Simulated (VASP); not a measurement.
# Nd2SO2: phonons from a supercell, part 3 of 5

Wanted: whether Nd2SO2 is dynamically stable, and its vibrational spectrum. The start is a cell from a database of measured crystal structures.

VASP 6.6.1; PBEsol, 4f electrons in the core; plane waves and PAW (Nd_3, S, O).

Still holding for the runs below: The data set Nd_3 holds the 4f electrons frozen in the core, so no f bands or f moments appear.

So far. Step 2 (Relax the host): The run ended after 8 ionic steps, 0.169 eV below its first step, once forces and stress met EDIFFG = -0.02. Step 3 (Tight relaxation): The run ended after 3 ionic steps, 0.000 eV below its first step, once forces and stress met EDIFFG = -0.002. The relaxed cell has a = 3.933, c = 6.751 Å (conventional setting).

### 4. Born charges and dielectric tensor

In a polar insulator long-range dipole fields split longitudinal from transverse optical modes; these two tensors supply that term.

Contents of INCAR:

```
SYSTEM = Nd2SO2
PREC = Accurate
ENCUT = 480
EDIFF = 1E-08
NELM = 120
ISMEAR = 0
SIGMA = 0.05
LREAL = .FALSE.
ALGO = Normal
GGA = PS
NBANDS = 26
LWAVE = .FALSE.
LCHARG = .FALSE.
KPAR = 4
LEPSILON = .TRUE.
```

Contents of POSCAR:

```
Nd2SO2
1.0
    3.9333321476      0.0000000000      0.0000000000
   -1.9666660738      3.4063655613      0.0000000000
    0.0000000000      0.0000000000      6.7511437772
Nd S O
2 1 2
Direct
    0.6666666667      0.3333333333      0.7200944523
    0.3333333333      0.6666666667      0.2799055477
    0.0000000000      0.0000000000      0.0000000000
    0.6666666667      0.3333333333      0.3703315670
    0.3333333333      0.6666666667      0.6296684330
```

Contents of KPOINTS:

```
Automatic mesh
0
Gamma
8 8 4
0 0 0
```

The projector-augmented-wave data sets are Nd_3, S and O (PBE family, release 64).

Command:

```bash
mpirun -np 4 vasp_std
```

What it wrote:

```text
[... set-up lines as in an earlier step ...]
 entering main loop
       N       E                     dE             d eps       ncg     rms          rms(c)
DAV:   1     0.305195459725E+03    0.30520E+03   -0.19383E+04  1820   0.137E+03
DAV:   2    -0.221935609702E+02   -0.32739E+03   -0.31961E+03  2182   0.348E+02
DAV:   3    -0.445604397350E+02   -0.22367E+02   -0.22288E+02  2692   0.883E+01
DAV:   4    -0.455122475422E+02   -0.95181E+00   -0.95093E+00  2838   0.149E+01
DAV:   5    -0.455314595254E+02   -0.19212E-01   -0.19211E-01  2564   0.183E+00    0.153E+01
DAV:   6    -0.409043393656E+02    0.46271E+01   -0.25822E+01  1980   0.294E+01    0.826E+00
DAV:   7    -0.408617845964E+02    0.42555E-01   -0.28377E+00  2444   0.101E+01    0.453E+00
DAV:   8    -0.408129050144E+02    0.48880E-01   -0.54865E-01  2146   0.455E+00    0.129E+00
DAV:   9    -0.407930715631E+02    0.19833E-01   -0.15228E-01  2628   0.251E+00    0.401E-01
DAV:  10    -0.407945992973E+02   -0.15277E-02   -0.22214E-02  2132   0.898E-01    0.140E-01
DAV:  11    -0.407948791301E+02   -0.27983E-03   -0.16224E-03  2672   0.226E-01    0.109E-01
DAV:  12    -0.407949719632E+02   -0.92833E-04   -0.13501E-03  2576   0.283E-01    0.441E-02
DAV:  13    -0.407949522528E+02    0.19710E-04   -0.16974E-04  2196   0.890E-02    0.187E-02
DAV:  14    -0.407949521532E+02    0.99516E-07   -0.66108E-05  2332   0.445E-02    0.735E-03
DAV:  15    -0.407949521106E+02    0.42663E-07   -0.98203E-06  2342   0.206E-02    0.288E-03
DAV:  16    -0.407949516597E+02    0.45089E-06   -0.27962E-06  2910   0.108E-02    0.199E-03
DAV:  17    -0.407949517850E+02   -0.12532E-06   -0.23668E-07  2352   0.284E-03    0.190E-03
DAV:  18    -0.407949518154E+02   -0.30388E-07   -0.68068E-07  1984   0.490E-03    0.856E-04
DAV:  19    -0.407949517884E+02    0.26965E-07   -0.82382E-08  2278   0.178E-03    0.381E-04
DAV:  20    -0.407949517932E+02   -0.47557E-08   -0.45285E-09  1150   0.387E-04
   1 F= -.40794952E+02 E0= -.40794952E+02  d E =-.293155E-11
 Linear response reoptimize wavefunctions to high precision
DAV:   1    -0.407949517879E+02    0.52573E-08   -0.48373E-09  1552   0.368E-04
DAV:   2    -0.407949517879E+02   -0.63665E-11   -0.62987E-10  1124   0.142E-04
 Linear response G [H, r] |phi>, progress :
  Direction:   1
       N       E                     dE             d eps       ncg     rms
RMM:   1    -0.145343700631E+03   -0.14534E+03    0.19671E+03  3884   0.183E+02
RMM:   2    -0.141319039141E+03    0.40247E+01   -0.70990E+01  3479   0.390E+01
RMM:   3    -0.143624699508E+03   -0.23057E+01   -0.13696E+01  4111   0.112E+01
RMM:   4    -0.144069597733E+03   -0.44490E+00   -0.21502E+00  4349   0.461E+00
RMM:   5    -0.144150326181E+03   -0.80728E-01   -0.42859E-01  4426   0.181E+00
RMM:   6    -0.144163038938E+03   -0.12713E-01   -0.10208E-01  4486   0.843E-01
RMM:   7    -0.144166544706E+03   -0.35058E-02   -0.23249E-02  4613   0.420E-01
RMM:   8    -0.144167474165E+03   -0.92946E-03   -0.76839E-04  4751   0.229E-01
RMM:   9    -0.144167769590E+03   -0.29543E-03   -0.12241E-03  4766   0.130E-01
RMM:  10    -0.144167889232E+03   -0.11964E-03   -0.18712E-03  4773   0.792E-02
RMM:  11    -0.144167935795E+03   -0.46563E-04   -0.14541E-03  4749   0.509E-02
RMM:  12    -0.144167974736E+03   -0.38940E-04   -0.32014E-05  4659   0.348E-02
RMM:  13    -0.144167981599E+03   -0.68632E-05   -0.13293E-03  4588   0.250E-02
RMM:  14    -0.144168001687E+03   -0.20088E-04   -0.21043E-04  4537   0.190E-02
RMM:  15    -0.144167999642E+03    0.20452E-05   -0.80587E-04  4518   0.150E-02
RMM:  16    -0.144168003613E+03   -0.39715E-05   -0.85197E-05  4423   0.124E-02
RMM:  17    -0.144168002516E+03    0.10972E-05   -0.31119E-04  4345   0.106E-02
RMM:  18    -0.144168002426E+03    0.90308E-07   -0.28027E-04  4251   0.935E-03
RMM:  19    -0.144168002281E+03    0.14439E-06   -0.25563E-04  4207   0.850E-03
RMM:  20    -0.144168003909E+03   -0.16279E-05   -0.15549E-04  4170   0.791E-03
RMM:  21    -0.144168003613E+03    0.29645E-06   -0.25015E-04  4128   0.750E-03
RMM:  22    -0.144167994415E+03    0.91979E-05   -0.66668E-05  4099   0.720E-03
RMM:  23    -0.144167995642E+03   -0.12274E-05   -0.21901E-04  4083   0.699E-03
RMM:  24    -0.144167996963E+03   -0.13209E-05   -0.15299E-04  4094   0.685E-03
 Linear response G [H, r] |phi>, progress :
  Direction:   2
       N       E                     dE             d eps       ncg     rms
RMM:   1    -0.145430931497E+03   -0.14543E+03    0.19570E+03  3885   0.182E+02
RMM:   2    -0.140899656654E+03    0.45313E+01   -0.73452E+01  3477   0.396E+01
RMM:   3    -0.143325863542E+03   -0.24262E+01   -0.14203E+01  4177   0.114E+01
RMM:   4    -0.143783374266E+03   -0.45751E+00   -0.21516E+00  4444   0.465E+00
RMM:   5    -0.143865130365E+03   -0.81756E-01   -0.43044E-01  4491   0.184E+00
RMM:   6    -0.143878928667E+03   -0.13798E-01   -0.10827E-01  4581   0.866E-01
RMM:   7    -0.143882359629E+03   -0.34310E-02   -0.52078E-02  4666   0.434E-01
RMM:   8    -0.143883295120E+03   -0.93549E-03   -0.86823E-04  4803   0.239E-01
RMM:   9    -0.143883652523E+03   -0.35740E-03   -0.13414E-02  4838   0.137E-01
RMM:  10    -0.143883789154E+03   -0.13663E-03   -0.33356E-03  4870   0.834E-02
RMM:  11    -0.143883848756E+03   -0.59602E-04   -0.35325E-03  4817   0.536E-02
RMM:  12    -0.143883870016E+03   -0.21260E-04   -0.29443E-04  4706   0.364E-02
RMM:  13    -0.143883880105E+03   -0.10090E-04   -0.11025E-03  4636   0.260E-02
RMM:  14    -0.143883887293E+03   -0.71881E-05    0.25179E-04  4550   0.195E-02
RMM:  15    -0.143883889892E+03   -0.25984E-05   -0.93678E-04  4496   0.152E-02
RMM:  16    -0.143883892652E+03   -0.27599E-05   -0.27020E-05  4426   0.123E-02
RMM:  17    -0.143883893371E+03   -0.71884E-06   -0.28286E-04  4338   0.104E-02
RMM:  18    -0.143883893894E+03   -0.52378E-06   -0.78519E-05  4255   0.913E-03
RMM:  19    -0.143883893426E+03    0.46785E-06   -0.32303E-04  4201   0.823E-03
RMM:  20    -0.143883894112E+03   -0.68546E-06    0.10469E-05  4149   0.762E-03
RMM:  21    -0.143883893058E+03    0.10538E-05   -0.32906E-04  4134   0.721E-03
RMM:  22    -0.143883894127E+03   -0.10692E-05   -0.24311E-05  4105   0.693E-03
RMM:  23    -0.143883893611E+03    0.51649E-06   -0.19548E-04  4089   0.673E-03
RMM:  24    -0.143883893772E+03   -0.16129E-06    0.37865E-05  4092   0.660E-03
 Linear response G [H, r] |phi>, progress :
  Direction:   3
       N       E                     dE             d eps       ncg     rms
RMM:   1    -0.144406183111E+03   -0.14441E+03    0.19788E+03  3764   0.176E+02
RMM:   2    -0.141308658272E+03    0.30975E+01   -0.69080E+01  3407   0.381E+01
RMM:   3    -0.143557293637E+03   -0.22486E+01   -0.13488E+01  4064   0.106E+01
[...]
Linear response to external field (no local field effect), progress :
  Direction:   3
       N       E                     dE             d eps       ncg     rms          rms(c)
RMM:   1    -0.112760290504E+01   -0.11276E+01   -0.43866E+00  4035   0.520E+00
RMM:   2    -0.118312909846E+01   -0.55526E-01   -0.17032E-01  4023   0.129E+00
RMM:   3    -0.119510810813E+01   -0.11979E-01   -0.60715E-02  4303   0.488E-01
RMM:   4    -0.119713171424E+01   -0.20236E-02   -0.69575E-03  4384   0.165E-01
RMM:   5    -0.119738825600E+01   -0.25654E-03   -0.11451E-03  4429   0.663E-02
RMM:   6    -0.119744695767E+01   -0.58702E-04   -0.20471E-04  4386   0.250E-02
RMM:   7    -0.119745299124E+01   -0.60336E-05   -0.27424E-05  4469   0.107E-02
RMM:   8    -0.119745455531E+01   -0.15641E-05   -0.76214E-05  4307   0.470E-03
RMM:   9    -0.119745490772E+01   -0.35242E-06   -0.50600E-05  4281   0.218E-03
RMM:  10    -0.119745497183E+01   -0.64104E-07   -0.27633E-05  4210   0.117E-03
RMM:  11    -0.119745499503E+01   -0.23206E-07   -0.14434E-05  4126   0.760E-04
RMM:  12    -0.119745499928E+01   -0.42401E-08   -0.59323E-06  3790   0.595E-04
RMM:  13    -0.119745499984E+01   -0.56936E-09   -0.33264E-06  3417   0.528E-04
RMM:  14    -0.119745500069E+01   -0.84467E-09   -0.19574E-06  3088   0.501E-04
RMM:  15    -0.119745500088E+01   -0.19023E-09   -0.13365E-06  2918   0.489E-04
RMM:  16    -0.119745500162E+01   -0.74233E-09   -0.67555E-07  2779   0.483E-04
 change of polarisation eV/A/(eV/A) component  3 :     0.130    -0.038     2.395
 dielectric tensor                  component  3 :     0.260    -0.076     5.791
 Linear response to external field, progress :
  Direction:   1
       N       E                     dE             d eps       ncg     rms          rms(c)
RMM:   1    -0.113910411500E+01   -0.11391E+01   -0.44651E+00  9080   0.525E+00
RMM:   2    -0.118629206748E+01   -0.47188E-01   -0.15296E-01  9052   0.133E+00    0.180E+00
RMM:   3    -0.112820443149E+01    0.58088E-01   -0.15192E-01  7764   0.154E+00    0.944E-01
RMM:   4    -0.115246776472E+01   -0.24263E-01   -0.73885E-02  8085   0.126E+00    0.270E-01
RMM:   5    -0.117416831360E+01   -0.21701E-01   -0.12366E-02  9387   0.431E-01    0.582E-02
RMM:   6    -0.117812917894E+01   -0.39609E-02   -0.31495E-03  9801   0.169E-01    0.315E-02
RMM:   7    -0.117970707177E+01   -0.15779E-02   -0.54122E-04  9885   0.720E-02    0.143E-02
RMM:   8    -0.117984613654E+01   -0.13906E-03   -0.26808E-04 10029   0.338E-02    0.517E-03
RMM:   9    -0.117977552655E+01    0.70610E-04   -0.11632E-04 10070   0.157E-02    0.314E-03
RMM:  10    -0.117976404731E+01    0.11479E-04   -0.94534E-05 10574   0.719E-03    0.437E-03
RMM:  11    -0.117977195846E+01   -0.79112E-05   -0.44276E-05 10194   0.358E-03    0.440E-03
RMM:  12    -0.117979537240E+01   -0.23414E-04   -0.22755E-05  9998   0.216E-03    0.328E-03
RMM:  13    -0.117980029911E+01   -0.49267E-05   -0.13052E-05  9946   0.148E-03    0.260E-03
RMM:  14    -0.117980906710E+01   -0.87680E-05   -0.64441E-06 10031   0.103E-03    0.208E-03
RMM:  15    -0.117982048134E+01   -0.11414E-04   -0.42964E-06  9439   0.937E-04    0.139E-03
RMM:  16    -0.117983416315E+01   -0.13682E-04   -0.27931E-06  8879   0.110E-03    0.481E-04
RMM:  17    -0.117983873302E+01   -0.45699E-05   -0.16315E-06  9125   0.677E-04    0.177E-04
RMM:  18    -0.117984028398E+01   -0.15510E-05   -0.13118E-06  9210   0.509E-04    0.841E-05
RMM:  19    -0.117984134216E+01   -0.10582E-05   -0.77615E-07  8420   0.475E-04    0.167E-05
RMM:  20    -0.117984162756E+01   -0.28540E-06   -0.41072E-07  6996   0.450E-04    0.338E-06
 change of polarisation eV/A/(eV/A) component  1 :     2.208    -0.107     0.049
 dielectric tensor                  component  1 :     5.418    -0.213     0.098
 Linear response to external field, progress :
  Direction:   2
       N       E                     dE             d eps       ncg     rms          rms(c)
RMM:   1    -0.113926119931E+01   -0.11393E+01   -0.44667E+00  9195   0.525E+00
RMM:   2    -0.118650985497E+01   -0.47249E-01   -0.15321E-01  9297   0.133E+00    0.180E+00
RMM:   3    -0.112829809562E+01    0.58212E-01   -0.15280E-01  7901   0.153E+00    0.944E-01
RMM:   4    -0.115252174953E+01   -0.24224E-01   -0.74296E-02  8173   0.126E+00    0.270E-01
RMM:   5    -0.117426699834E+01   -0.21745E-01   -0.12213E-02  9516   0.431E-01    0.572E-02
RMM:   6    -0.117799088401E+01   -0.37239E-02   -0.31382E-03 10015   0.171E-01    0.336E-02
RMM:   7    -0.117943711226E+01   -0.14462E-02   -0.42504E-04 10037   0.730E-02    0.190E-02
RMM:   8    -0.117992910152E+01   -0.49199E-03   -0.22401E-04 10124   0.364E-02    0.506E-03
RMM:   9    -0.117976969946E+01    0.15940E-03   -0.14482E-04 10533   0.167E-02    0.365E-03
RMM:  10    -0.117980279995E+01   -0.33100E-04   -0.82218E-05 10645   0.738E-03    0.291E-03
RMM:  11    -0.117989285274E+01   -0.90053E-04   -0.37337E-05  9829   0.526E-03    0.228E-03
RMM:  12    -0.117983135981E+01    0.61493E-04   -0.20308E-05 10012   0.324E-03    0.742E-04
RMM:  13    -0.117983817750E+01   -0.68177E-05   -0.12942E-05 10447   0.174E-03    0.356E-04
RMM:  14    -0.117983958014E+01   -0.14026E-05   -0.82376E-06 10840   0.102E-03    0.300E-04
RMM:  15    -0.117983917817E+01    0.40197E-06   -0.48163E-06 10003   0.752E-04    0.131E-04
RMM:  16    -0.117984151858E+01   -0.23404E-05   -0.31045E-06 10045   0.629E-04    0.690E-05
RMM:  17    -0.117984107573E+01    0.44285E-06   -0.20131E-06  9553   0.514E-04    0.332E-05
RMM:  18    -0.117984102660E+01    0.49131E-07   -0.99309E-07  8030   0.475E-04    0.249E-05
RMM:  19    -0.117984098245E+01    0.44147E-07   -0.81931E-07  7402   0.462E-04    0.222E-05
RMM:  20    -0.117984076480E+01    0.21765E-06   -0.51395E-07  7169   0.456E-04    0.136E-05
RMM:  21    -0.117984067826E+01    0.86542E-07   -0.34137E-07  6613   0.451E-04    0.101E-05
RMM:  22    -0.117984065323E+01    0.25036E-07   -0.10439E-07  6462   0.448E-04    0.701E-06
 change of polarisation eV/A/(eV/A) component  2 :    -0.107     2.208    -0.000
 dielectric tensor                  component  2 :    -0.214     5.418    -0.000
 Linear response to external field, progress :
  Direction:   3
       N       E                     dE             d eps       ncg     rms          rms(c)
RMM:   1    -0.112760290504E+01   -0.11276E+01   -0.43866E+00  4035   0.520E+00
RMM:   2    -0.118313342647E+01   -0.55531E-01   -0.17036E-01  4021   0.129E+00    0.185E+00
RMM:   3    -0.111290010938E+01    0.70233E-01   -0.19330E-01  3596   0.157E+00    0.922E-01
RMM:   4    -0.113187142522E+01   -0.18971E-01   -0.60288E-02  3734   0.112E+00    0.324E-01
RMM:   5    -0.115378619440E+01   -0.21915E-01   -0.95096E-03  4027   0.437E-01    0.943E-02
RMM:   6    -0.115904259621E+01   -0.52564E-02   -0.31351E-03  4360   0.192E-01    0.554E-02
RMM:   7    -0.116149172418E+01   -0.24491E-02   -0.64961E-04  4229   0.908E-02    0.201E-02
RMM:   8    -0.116200145938E+01   -0.50974E-03   -0.20387E-04  4419   0.419E-02    0.747E-03
RMM:   9    -0.116217667390E+01   -0.17521E-03   -0.24565E-04  4462   0.192E-02    0.256E-03
RMM:  10    -0.116225852557E+01   -0.81852E-04   -0.76201E-05  4550   0.885E-03    0.127E-03
RMM:  11    -0.116219572248E+01    0.62803E-04   -0.83980E-05  4496   0.420E-03    0.756E-04
RMM:  12    -0.116220383052E+01   -0.81080E-05   -0.20907E-05  4494   0.228E-03    0.140E-04
RMM:  13    -0.116219939289E+01    0.44376E-05   -0.17291E-05  4638   0.131E-03    0.346E-04
RMM:  14    -0.116220345232E+01   -0.40594E-05   -0.85276E-06  4402   0.842E-04    0.107E-04
RMM:  15    -0.116220362070E+01   -0.16838E-06   -0.73765E-06  4509   0.623E-04    0.632E-05
RMM:  16    -0.116220378751E+01   -0.16681E-06   -0.47183E-06  4247   0.511E-04    0.458E-05
RMM:  17    -0.116220404444E+01   -0.25693E-06   -0.44446E-06  3687   0.466E-04    0.334E-05
RMM:  18    -0.116220412647E+01   -0.82027E-07   -0.30532E-06  3380   0.452E-04    0.230E-05
RMM:  19    -0.116220450205E+01   -0.37558E-06   -0.37598E-06  3384   0.449E-04    0.203E-06
 change of polarisation eV/A/(eV/A) component  3 :     0.123    -0.038     2.182
 dielectric tensor                  component  3 :     0.247    -0.076     5.366
 Born effective charges drift removed
```

Run time: 7.1 min. Hardware: 4 MPI ranks of Intel Xeon Platinum 8259CL at 2.50GHz (Skylake/Cascade Lake), shared host; peak memory 1.9 GiB.

OUTCAR, selected parts (step 4):

```text
  LATTYP: Found a hexagonal cell.
 ALAT       =     3.9333321476
 C/A-ratio  =     1.7163930031

The static configuration has the point symmetry D_3d.

 Found     35 irreducible k-points:

   ENCUT  =  480.0 eV  35.28 Ry    5.94 a.u.   7.03  7.03 12.06*2*pi/ulx,y,z

   NELECT =      40.0000    total number of electrons

  Total       -0.0046746     -0.0046746      0.0020375     -0.0000000     -0.0000000      0.0000000
  in kB       -0.0828000     -0.0828000      0.0360902     -0.0000000     -0.0000000      0.0000000
  external PRESSURE =      -0.0431700 kB  Pullay stress =       0.0000000 kB

  energy-cutoff  :      480.00
  volume of cell :       90.45
      direct lattice vectors                 reciprocal lattice vectors
     3.933332148  0.000000000  0.000000000     0.254237365  0.146784011  0.000000000
    -1.966666074  3.406365561  0.000000000     0.000000000  0.293568022  0.000000000
     0.000000000  0.000000000  6.751143777     0.000000000  0.000000000  0.148123049

 POSITION                                       TOTAL-FORCE (eV/Angst)
 -----------------------------------------------------------------------------------
      1.96667      1.13546      4.86146        -0.000000     -0.000000      0.001789
     -0.00000      2.27091      1.88968        -0.000000      0.000000     -0.001789
      0.00000      0.00000      0.00000        -0.000000      0.000000      0.000000
      1.96667      1.13546      2.50016        -0.000000      0.000000     -0.001488
     -0.00000      2.27091      4.25098         0.000000      0.000000      0.001488
 -----------------------------------------------------------------------------------
    total drift:                                0.000000      0.000000      0.000000

 MACROSCOPIC STATIC DIELECTRIC TENSOR (including local field effects in DFT)
 ------------------------------------------------------
           5.417828     0.000000    -0.000000
           0.000000     5.417828    -0.000000
           0.000000     0.000000     5.365507
 ------------------------------------------------------

 PIEZOELECTRIC TENSOR (including local field effects)  for field in x, y, z        (C/m^2)
          XX          YY          ZZ          XY          YZ          ZX
  --------------------------------------------------------------------------------
  x     0.00000     0.00000     0.00000     0.00000     0.00000     0.00000
  y     0.00000     0.00000     0.00000     0.00000     0.00000     0.00000
  z     0.00000     0.00000     0.00000     0.00000     0.00000     0.00000

 BORN EFFECTIVE CHARGES (including local field effects) (in |e|, cummulative output)
 ---------------------------------------------------------------------------------
 ion    1
    1     3.89078     0.00000     0.00000
    2     0.00000     3.89078     0.00000
    3    -0.00000    -0.00000     3.96130
 ion    2
    1     3.89078     0.00000     0.00000
    2     0.00000     3.89078     0.00000
    3     0.00000     0.00000     3.96130
 ion    3
    1    -2.24822     0.00000     0.00000
    2     0.00000    -2.24822     0.00000
    3     0.00000     0.00000    -2.37743
 ion    4
    1    -2.76667     0.00000     0.00000
    2     0.00000    -2.76667     0.00000
    3     0.00000     0.00000    -2.77258
 ion    5
    1    -2.76667     0.00000     0.00000
    2     0.00000    -2.76667     0.00000
    3     0.00000     0.00000    -2.77258

[... 3 parts as in an earlier step ...]

[... 3 further parts left out ...]
```

Energies printed during the response cycles are not total energies of the cell.

This step gave:

```
Fermi energy : 3.131 eV
pressure     : -0.004317 GPa
```

Electronic dielectric tensor with local fields:

```
5.42 0.00 0.00
0.00 5.42 0.00
0.00 0.00 5.37
```

Born effective charge (e), principal values of the symmetric part by kind of site:

```tsv
atom	atoms with these values	low	middle	high	mean
Nd1	2	3.89	3.89	3.96	3.91
S3	1	-2.38	-2.25	-2.25	-2.29
O4	2	-2.77	-2.77	-2.77	-2.77
```

In full for Nd1:

```
3.89 0.00 0.00
0.00 3.89 0.00
0.00 0.00 3.96
```

(Part 3 of 5 ends here.)

[Lines on the potential files, build, host, timing and source positions are cut from VASP's logs without a mark.]

[Logs are printed without paths, hosts, clocks, repeated set-up lines and the standing remarks that a program may print on its own settings, such as how far it seeks lower states.]

[Hosts, paths, dates, database ids (printed as entryN), source tags and the programs' standing remarks are cut or masked in the printed files.]

[Runs that stopped without an error message from VASP are left out.]
